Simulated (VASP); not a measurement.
Calculation: PBE GGA, VASP's PBE PAW potentials (set 64) (plane waves; VASP 6.6.1).

A VASP calculation is set up with these files.

### INCAR
```
SYSTEM = ZrC
PREC = Accurate
ENCUT = 600
EDIFF = 1E-7
NELM = 100
ALGO = Normal
LREAL = .FALSE.
LASPH = .TRUE.
ISMEAR = 1
SIGMA = 0.1
GGA = PE
LMAXMIX = 4
LWAVE = .FALSE.
LCHARG = .FALSE.
ISIF = 2
```

POSCAR:
```
ZrC
1
    0.0000000000     2.3554802709     2.4025898763
    2.4025898763     0.0000000000     2.4025898763
    2.4025898763     2.3554802709     0.0000000000
Zr C
1 1
Direct
  0.0000000000   0.0000000000   0.0000000000
  0.5000000000   0.5000000000   0.5000000000
```

KPOINTS:
```
Regular mesh
0
gamma
12 12 12
0 0 0
```

POTCAR, in this order: Zr_sv C (PBE.64 set). Program: vasp_std.

**Question.** Predict the energy per atom (σ→0), pressure, band gap (on the k-mesh).

**Answer.** 
```yaml
energy per atom (σ→0): -9.714 eV/atom
band gap (on the k-mesh): none (metal, semimetal or under 0.01 eV)
pressure: -8.05 GPa
```

OSZICAR:
```
...
DAV:   8    -0.194315243336E+02    0.11667E-01   -0.15822E-01  4244   0.374E+00    0.127E+00
DAV:   9    -0.194276640365E+02    0.38603E-02   -0.31168E-02  5020   0.120E+00    0.441E-01
DAV:  10    -0.194280241531E+02   -0.36012E-03   -0.20340E-03  4560   0.581E-01    0.319E-01
DAV:  11    -0.194278372994E+02    0.18685E-03   -0.72881E-04  4412   0.218E-01    0.172E-02
DAV:  12    -0.194278365155E+02    0.78385E-06   -0.12765E-05  5716   0.386E-02    0.111E-02
DAV:  13    -0.194278361238E+02    0.39168E-06   -0.53197E-07  4624   0.694E-03    0.976E-04
DAV:  14    -0.194278361489E+02   -0.25108E-07   -0.18717E-08  2592   0.128E-03
   1 F= -.19427836E+02 E0= -.19427848E+02  d E =0.359091E-04
```

The compound is ZrC in the rock salt structure. This cell was strained or had an atom moved on purpose.
